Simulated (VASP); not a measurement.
# Si (P1) in VASP: single point with PBEsol

Aim: the single point of Si with PBEsol.

Program: VASP 6.6.1. These are calculated values, not measurements. Logs are shortened: lines on timing, memory, paths and dates and some standing lists are left out, and cuts for length are marked.

### Step 1. The cell of the first run

The typed cell holds 16 atoms: a = 7.664 Å, b = 7.664 Å, c = 6.341 Å, α = 90.00°, β = 90.00°, γ = 120.00°.

### Step 2. Single point, PBEsol

INCAR reads:

```
ALGO = Normal ; EDIFF = 1E-6
ENCUT = 520 ; GGA = PS
ISIF = 2 ; ISMEAR = -1
LASPH = True ; LCHARG = False
LREAL = Auto ; LWAVE = False
NBANDS = 46 ; NELM = 80
PREC = Accurate ; SIGMA = 0.052
```

KPOINTS reads:

```
k-points
0
Gamma
  3 3 2
```

POSCAR reads:

```
Si
1.0
    7.6642590827      0.0000000000      0.0000000000
   -3.8321295414      6.6374430668      0.0000000000
    0.0000000000      0.0000000000      6.3412168871
Si
16
Direct
    0.1704566633      0.3351204640      0.0099816804
    0.3222765070      0.1643578693      0.4994293771
    0.1542514242      0.3268879263      0.3698283850
    0.3319145812      0.1655532091      0.8711952451
    0.1682220020      0.8288856032      0.0075588015
    0.3314904651      0.6634378564      0.4979925866
    0.1676375239      0.8319054408      0.3703213503
    0.3331049142      0.6685985786      0.8645097775
    0.6837355727      0.3479134927     -0.0016708150
    0.8303978824      0.1661826684      0.5099689945
    0.6683133391      0.3316924873      0.3903060003
    0.8371976788      0.1678974853      0.8716303351
    0.6682520693      0.8326106822     -0.0017469833
    0.8425389004      0.6760109209      0.4979217800
    0.6545335189      0.8209230490      0.3686931139
    0.8356770247      0.6720224874      0.8740804957
```

Potentials or basis: VASP PAW PBE potentials, release 64 (Si).

Started as:

```bash
$ cat potpaw_PBE.64/Si/POTCAR > POTCAR
$ mpirun -np 1 vasp_std > vasp.out
```

OUTCAR:

```text
EDIFF = 1E-6
   ENCUT = 520
   GGA = PS
   ISIF = 2
   ISMEAR = -1
   LASPH = True
   LREAL = Auto
   NELM = 80
   PREC = Accurate

 ion  position               nearest neighbor table
   1  0.170  0.335  0.010-   3 2.28   4 2.37  12 2.38   8 2.40
   2  0.322  0.164  0.499-   3 2.34   7 2.36   4 2.36  11 2.40
   3  0.154  0.327  0.370-   1 2.28  10 2.33   2 2.34   6 2.38
   4  0.332  0.166  0.871-   2 2.36   1 2.37   5 2.40   9 2.47
   5  0.168  0.829  0.008-   7 2.30   8 2.34  16 2.37   4 2.40
   6  0.331  0.663  0.498-  15 2.30   8 2.32   7 2.35   3 2.38
[... 8 lines left out ...]
  15  0.655  0.821  0.369-   6 2.30  13 2.35  14 2.36  10 2.46
  16  0.836  0.672  0.874-   9 2.29  13 2.32   5 2.37  14 2.39

  LATTYP: Found a hexagonal cell.
 ALAT       =     7.6642590827
 C/A-ratio  =     0.8273750690

  Lattice vectors:

 A1 = (   7.6642590827,   0.0000000000,   0.0000000000)
 A2 = (  -3.8321295414,   6.6374430668,   0.0000000000)
 A3 = (   0.0000000000,   0.0000000000,   6.3412168871)

Analysis of symmetry for initial positions (statically):
=====================================================================
 Subroutine PRICEL returns:
 Original cell was already a primitive cell.

 Routine SETGRP: Setting up the symmetry group for a
 hexagonal supercell.

 Subroutine GETGRP returns: Found  1 space group operations
 (whereof  1 operations were pure point group operations)
 out of a pool of 24 trial point group operations.

The static configuration has the point symmetry C_1 .

Analysis of symmetry for dynamics (positions and initial velocities):
=====================================================================
 Subroutine PRICEL returns:
 Original cell was already a primitive cell.

 Routine SETGRP: Setting up the symmetry group for a
 hexagonal supercell.

 Subroutine GETGRP returns: Found  1 space group operations
 (whereof  1 operations were pure point group operations)
 out of a pool of 24 trial point group operations.

The dynamic configuration has the point symmetry C_1 .

 Subroutine INISYM returns: Found  1 space group operations
 (whereof  1 operations are pure point group operations),
 and found     1 'primitive' translations

[... 108 lines left out ...]
   LREAL  =      T    real-space projection
   EDIFFG = 0.1E-04   stopping-criterion for IOM
   NSW    =      0    number of steps for IOM
   IBRION =     -1    ionic relax: 0-MD 1-quasi-New 2-CG
   NFREE  =      0    steps in history (QN), initial steepest desc. (CG)
   ISIF   =      2    stress and relaxation
   ISYM   =      2    0-nonsym 1-usesym 2-fastsym
   POTIM  = 0.5000    time-step for ionic-motion
   TEBEG  =    0.0;   TEEND  =   0.0 temperature during run
   PSTRESS=    0.0 pullay stress
   NELECT =      64.0000    total number of electrons
   NUPDOWN=      -1.0000    fix difference up-down
   EMIN   =  10.00;   EMAX   =-10.00  energy-range for DOS
   EFERMI =   0.00;   METHOD = LEGACY
   ISMEAR =    -1;   SIGMA  =   0.05  broadening in eV -4-tet -1-fermi 0-gaus
   EFERMI_NEDOS =   21; number of points for ismear=-14 and -15
   IALGO  =     38    algorithm
   IMIX   =      4    mixing-type and parameters
     AMIX     =   0.40;   BMIX     =  1.00
     AMIX_MAG =   1.60;   BMIX_MAG =  1.00
  volume/ion in A,a.u.               =      20.16       136.06
  Fermi-wavevector in a.u.,A,eV,Ry     =   0.954817  1.804343 12.404107  0.911676
  Thomas-Fermi vector in A             =   2.083599
   LORBIT       =      0    0 simple, 1 ext, 2 COOP (PROOUT), +10 PAW based schemes
   GGA     = PS    functional components
   LHFCALC =     F    Hartree Fock is set to
   AEXX    =    0.0000 exact exchange contribution
   IVDW    =     0    specifies the selected vdW correction
   LEPSILON=     F    determine dielectric tensor
   LRPA    =     F    only Hartree local field effects (RPA)
 non-spin polarized calculation
  energy-cutoff  :      520.00
  volume of cell :      322.58
 maximum number of plane-waves:      8753
 NGX is ok and might be reduce to    60
   NGX = 29   NGY = 29   NGZ = 23

 number of electron      64.0000000 magnetization

 Free energy of the ion-electron system (eV)
  ---------------------------------------------------
  ext. energy  EPLUGINS =         0.00000000
  ---------------------------------------------------
  free energy    TOTEN  =       -91.34944982 eV

  energy without entropy =      -91.33947481  energy(sigma->0) =      -91.34446231

 E-fermi :   6.1805     XC(G=0):  -9.5234

 val. band max:        6.1492392027   @ k =   0.0000   0.0000   0.0000
 cond. band min:       6.2323214844   @ k =   0.0000   0.0000   0.0000
 fundamental gap:      0.0830822817
 Fermi energy:         6.1804574368

 k-point     1 :       0.0000    0.0000    0.0000
  band No.  band energies     occupation
      1      -6.2548      2.00000
      2      -4.1737      2.00000
      3      -4.0969      2.00000
      4      -3.9735      2.00000
      5      -3.8727      2.00000
      6      -2.6146      2.00000
[... 459 lines left out ...]
     43       9.2702      0.00000
     44       9.3098      0.00000
 [bands above 44 left out]

------------------------ aborting loop because EDIFF is reached ----------------------------------------

  FORCE on cell =-STRESS in cart. coord.  units (eV):
  Direction    XX          YY          ZZ          XY          YZ          ZX
  --------------------------------------------------------------------------------------
  -------------------------------------------------------------------------------------
  Total       -0.1711607     -2.5437222      1.4143842     -0.7871935     -1.2164362     -1.0233768
  in kB       -0.8501020    -12.6338775      7.0248067     -3.9097457     -6.0416607     -5.0827944
  external PRESSURE =      -2.1530576 kB  Pullay stress =       0.0000000 kB

 VOLUME and BASIS-vectors are now :
 -----------------------------------------------------------------------------
  energy-cutoff  :      520.00
  volume of cell :      322.58
      direct lattice vectors                 reciprocal lattice vectors
     7.664259083  0.000000000  0.000000000     0.130475756  0.075330213  0.000000000
    -3.832129541  6.637443067  0.000000000     0.000000000  0.150660426  0.000000000
     0.000000000  0.000000000  6.341216887     0.000000000  0.000000000  0.157698438

 POSITION                                       TOTAL-FORCE (eV/Angst)
 -----------------------------------------------------------------------------------
      0.02220      2.22434      0.06330        -0.037247      0.003354     -1.319596
      1.84017      1.09092      3.16699         0.501109      0.170287     -0.159133
     -0.07045      2.16970      2.34516         0.196717      0.332734      0.784061
      1.90946      1.09885      5.52444         0.512146      0.188434      0.726936
     -1.88710      5.50168      0.04793        -0.214028      0.483391     -0.950942
     -0.00175      4.40353      3.15788        -0.414969     -0.447579     -0.216766
[... 8 lines left out ...]
      1.87063      5.44883      2.33796         0.597885      0.955618      0.327323
      3.82957      4.46051      5.54273         0.408654      0.364205     -0.211574
 -----------------------------------------------------------------------------------
    total drift:                               -0.012169      0.007021     -0.014403

  FREE ENERGIE OF THE ION-ELECTRON SYSTEM (eV)
  ---------------------------------------------------
  free  energy   TOTEN  =       -91.3494498182 eV

  energy  without entropy=      -91.3394748113  energy(sigma->0) =      -91.34446231
```

OSZICAR:

```text
N       E                     dE             d eps       ncg     rms          rms(c)
DAV:   1     0.147055795997E+03    0.14706E+03   -0.24307E+04   920   0.115E+03
DAV:   2    -0.803656707146E+02   -0.22742E+03   -0.21351E+03  1128   0.168E+02
DAV:   3    -0.928942795383E+02   -0.12529E+02   -0.12268E+02  1184   0.358E+01
DAV:   4    -0.931450736891E+02   -0.25079E+00   -0.24911E+00  1160   0.628E+00
DAV:   5    -0.931520529609E+02   -0.69793E-02   -0.69700E-02  1098   0.990E-01    0.140E+01
DAV:   6    -0.919036204004E+02    0.12484E+01   -0.63469E-01  1058   0.231E+00    0.839E+00
DAV:   7    -0.913454567773E+02    0.55816E+00   -0.12286E+00   998   0.322E+00    0.531E-01
DAV:   8    -0.913480904070E+02   -0.26336E-02   -0.79276E-02  1120   0.998E-01    0.284E-01
DAV:   9    -0.913490555289E+02   -0.96512E-03   -0.30959E-03  1162   0.212E-01    0.176E-01
DAV:  10    -0.913493824586E+02   -0.32693E-03   -0.69159E-04  1042   0.836E-02    0.616E-02
DAV:  11    -0.913494459871E+02   -0.63528E-04   -0.11462E-04  1078   0.415E-02    0.160E-02
DAV:  12    -0.913494505446E+02   -0.45575E-05   -0.10330E-05  1180   0.107E-02    0.630E-03
DAV:  13    -0.913494498182E+02    0.72644E-06   -0.20903E-06   810   0.493E-03
   1 F= -.91349450E+02 E0= -.91344462E+02  d E =-.997501E-02
```

stdout:

```text
POSCAR found type information on POSCAR Si
 POSCAR found :  1 types and      16 ions
 scaLAPACK will be used
 -----------------------------------------------------------------------------
|                                                                             |
|                                                                             |
|     You enforced a specific xc type in the INCAR file but a different       |
|     I HOPE YOU KNOW WHAT YOU ARE DOING!                                     |
|                                                                             |
 -----------------------------------------------------------------------------

 LDA part: xc-table for (Slater+PW92), standard interpolation
 POSCAR, INCAR and KPOINTS ok, starting setup
 FFT: planning ... GRIDC
 FFT: planning ... GRID_SOFT
 FFT: planning ... GRID
 WAVECAR not read
 entering main loop
```

It took 97 s on 1 thread of Intel Xeon 6975P-C (Granite Rapids), shared host; peak memory 0.41 GiB.

What came out:

| Item | Value |
| --- | --- |
| Free energy | -91.3494 eV |
| Pressure | -0.2 GPa |
| Largest force | 1.464 eV/Å |
| Band gap on the k mesh | 0.08 eV |

Forces on the atoms (eV/Å):
```
Si  -0.037  0.003 -1.320
Si   0.501  0.170 -0.159
Si   0.197  0.333  0.784
Si   0.512  0.188  0.727
Si  -0.214  0.483 -0.951
Si  -0.415 -0.448 -0.217
Si   0.278  0.271  0.484
Si   0.296 -0.309  0.806
Si  -0.710 -1.194  0.464
Si   0.037 -0.909 -0.866
Si  -0.622  0.416 -0.793
Si   0.176  0.162  0.942
Si  -0.516  0.198 -0.187
Si  -0.490 -0.684  0.169
Si   0.598  0.956  0.327
Si   0.409  0.364 -0.212
```

Stress tensor (GPa, compression positive):
```
-0.09 -0.39 -0.51
-0.39 -1.26 -0.60
-0.51 -0.60  0.70
```

Caveat: the k points lie up to 0.50 Å⁻¹ apart; the PAW data sets were made with another functional, which shifts forces and pressure a little.
